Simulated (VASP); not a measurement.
A 70-atom supercell of SiC (4h) holds Si vacancy with a neighbouring C vacancy in charge state -1. It is relaxed twice, with the total moment held at 1 and at 3 μB. All values below come from PBE GGA, VASP's PBE PAW potentials (set 64) (plane waves; VASP). Numerical set-up: PREC = Normal, LREAL = Auto, ISYM = 0, NELECT = 281.0, EDIFF = 1E-5, 400 eV cut-off, 1×1×1 Γ-centred mesh, Gaussian smearing of 0.050 eV, potentials Si C.

The cell is charged, with a uniform compensating background. The supercell is sampled at Γ alone, which is coarse: total energies, pressure and levels can be off, energies of defects by several tenths of an eV.

Question: Which spin state lies lower, and by how much?

Answer: The state with 1 μB lies lower, by 0.59 eV.

The cell is a supercell with a defect, built from SiC (4h).
